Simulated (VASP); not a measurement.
Consider the following.

```
CELL_PARAMETERS angstrom
      0.00000     3.06603     3.06603
      3.06603     0.00000     3.06603
      3.06603     3.06603     0.00000
ATOMIC_POSITIONS crystal
  Cr 0.00000 0.00000 0.00000
  Te 0.25000 0.25000 0.25000
```
Starting moments (μB, in the order of the record's atoms Cr Te): 3.7 -0.1.

These are PBEsol GGA, VASP's PBE PAW potentials (set 64) (plane waves; VASP) values and carry that method's errors. Numerical set-up: 400 eV cut-off, Gaussian smearing of 0.050 eV, potentials Cr_pv Te.

Problem. Give the spin-up energies of bands 5 to 14 at the high-symmetry points, in eV from the Fermi level.

Solution. 
```
band      Γ      X      U      L      W
----  -----  -----  -----  -----  -----
5     -3.35  -5.03  -4.64  -5.02  -4.33
6     -3.35  -3.01  -3.79  -3.20  -4.11
7     -3.35  -3.01  -3.06  -3.20  -3.09
8     -1.53  -1.72  -1.78  -1.44  -1.79
9     -1.53  -1.36  -1.46  -1.44  -1.54
10     1.81  -1.34  -1.24  -1.30  -1.35
11     1.84  -0.83  -0.81   0.54  -0.92
12     1.84  -0.83  -0.38   0.54  -0.41
13     1.84   2.87   3.48   2.96   4.93
14     4.93   3.79   5.45   5.61   5.97
```

Problem. Give the spin-down energies of bands 5 to 14 at the high-symmetry points, in eV from the Fermi level.

Solution. 
```csv
band,Γ,X,U,L,W
5,-2.25,-4.43,-4.04,-4.54,-3.72
6,-2.25,-2.53,-3.38,-2.25,-3.61
7,-2.25,-2.53,-2.42,-2.25,-2.72
8,1.66,0.51,0.74,1.51,0.69
9,1.66,1.39,1.54,1.73,1.41
10,2.65,1.99,1.68,1.73,1.89
11,3.97,1.99,2.30,2.74,2.14
12,3.97,2.01,2.42,2.74,2.64
13,3.97,4.64,4.96,3.97,6.06
14,5.86,5.29,6.47,6.74,6.98
```

It has no gap at this level: it comes out as a metal or semimetal.

The structure was generated: CrTe was put into the zinc blende type (F-43m), which need not be its known phase. It was relaxed first, which changed the volume by -12 %.
